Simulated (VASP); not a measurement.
```
CELL_PARAMETERS angstrom
      2.72794     0.00000     0.00000
      0.00000     2.72794     0.00000
      0.00000     0.00000     3.75704
ATOMIC_POSITIONS crystal
  Fe 0.00000 0.00000 0.00000
  Pt 0.50000 0.50000 0.50000
```
Starting moments (μB, in the order of the record's atoms Fe Pt): 2.9 0.3.

Method: PBE GGA, VASP's PBE PAW potentials (set 64) (plane waves; VASP). Settings: 480 eV cut-off, 16×16×12 Γ-centred mesh, first-order Methfessel-Paxton smearing of 0.10 eV, potentials Fe Pt.

Each row applies one change to this cell, which was relaxed at other settings and keeps the small stress of the first row; at a fixed cut-off the stress holds a Pulay part, so it need not integrate to ΔE exactly. Stress is in GPa, positive when the cell is compressed.

```
change                                    ΔE (meV/atom)     σxx     σyy    σzz  largest shear component, with its sign (GPa)  largest force (eV/Å)  moment (μB)
----------------------------------------  -------------  ------  ------  -----  --------------------------------------------  --------------------  -----------
none                                                0.0    0.12    0.12   0.46                                          0.00                 0.000         3.29
biaxial strain of +0.5 % in the xy plane            0.8   -2.14   -2.14  -1.01                                          0.00                 0.000         3.31
biaxial strain of -0.5 % in the xy plane            1.3    2.51    2.51   2.05                                          0.00                 0.000         3.27
biaxial strain of +1.0 % in the xy plane            3.5   -4.25   -4.25  -2.42                                          0.00                 0.000         3.33
biaxial strain of -1.0 % in the xy plane            4.6    4.99    4.99   3.74                                          0.00                 0.000         3.24
biaxial strain of +1.5 % in the xy plane            8.1   -6.20   -6.20  -3.79                                          0.00                 0.000         3.35
biaxial strain of -1.5 % in the xy plane              …       …       …      …                                             …                     …            …
biaxial strain of +2.0 % in the xy plane           14.4   -7.97   -7.97  -5.12                                          0.00                 0.000         3.38
biaxial strain of -2.0 % in the xy plane           17.9   10.30   10.30   7.36                                          0.00                 0.000         3.19
biaxial strain of +2.5 % in the xy plane           22.2   -9.61   -9.61  -6.39                                          0.00                 0.000         3.40
biaxial strain of -2.5 % in the xy plane           27.9   13.25   13.25   9.27                                          0.00                 0.000         3.16
biaxial strain of +3.0 % in the xy plane           31.5  -11.18  -11.18  -7.60                                          0.00                 0.000         3.43
biaxial strain of -3.0 % in the xy plane              …       …       …      …                                             …                     …            …
```

### Question
Fill in the missing entries.

### Answer

- biaxial strain of -1.5 % in the xy plane, ΔE (meV/atom): 10.1
- biaxial strain of -1.5 % in the xy plane, σxx: 7.58
- biaxial strain of -1.5 % in the xy plane, σyy: 7.58
- biaxial strain of -1.5 % in the xy plane, σzz: 5.52
- biaxial strain of -1.5 % in the xy plane, largest shear component, with its sign (GPa): 0.00
- biaxial strain of -1.5 % in the xy plane, largest force (eV/Å): 0.000
- biaxial strain of -1.5 % in the xy plane, moment (μB): 3.22
- biaxial strain of -3.0 % in the xy plane, ΔE (meV/atom): 40.5
- biaxial strain of -3.0 % in the xy plane, σxx: 16.46
- biaxial strain of -3.0 % in the xy plane, σyy: 16.46
- biaxial strain of -3.0 % in the xy plane, σzz: 11.27
- biaxial strain of -3.0 % in the xy plane, largest shear component, with its sign (GPa): 0.00
- biaxial strain of -3.0 % in the xy plane, largest force (eV/Å): 0.000
- biaxial strain of -3.0 % in the xy plane, moment (μB): 3.14

Failed runs are left out, and for metals the shear rows, which the mesh's noise covers.

The compound is FePt in the L1_0 structure. The spin order is the one that the start imposed; others were not tried in this run.
